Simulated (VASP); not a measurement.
Energy against volume of VN (rock salt). Method: AM05 GGA, VASP's PBE PAW potentials (set 64) (plane waves; VASP). Settings: 520 eV cut-off, 15×15×15 Γ-centred mesh, first-order Methfessel-Paxton smearing of 0.10 eV, potentials V_sv N.

| V (Å³/atom) | E (eV/atom) |
|---|---|
| 8.174 | -10.03010 |
| 8.427 | -10.03900 |
| 8.679 | -10.03156 |
| 8.932 | -10.01018 |

Fit these four points and predict the energy of the run at 7.921 Å³/atom.

A cubic in V^(−2/3), the third-order Birch-Murnaghan form, passes through the four points with V0 = 8.43 Å³/atom and B0 = 344 GPa, and gives -10.0019 eV/atom there. The run gave -10.0020 eV/atom, -0.2 meV/atom from the fit; all five points give B0 = 344 GPa.

The compound is VN in the rock salt structure, which distorts at low temperature. It was relaxed first. The run is not spin-polarised, so no magnetic state was tried.
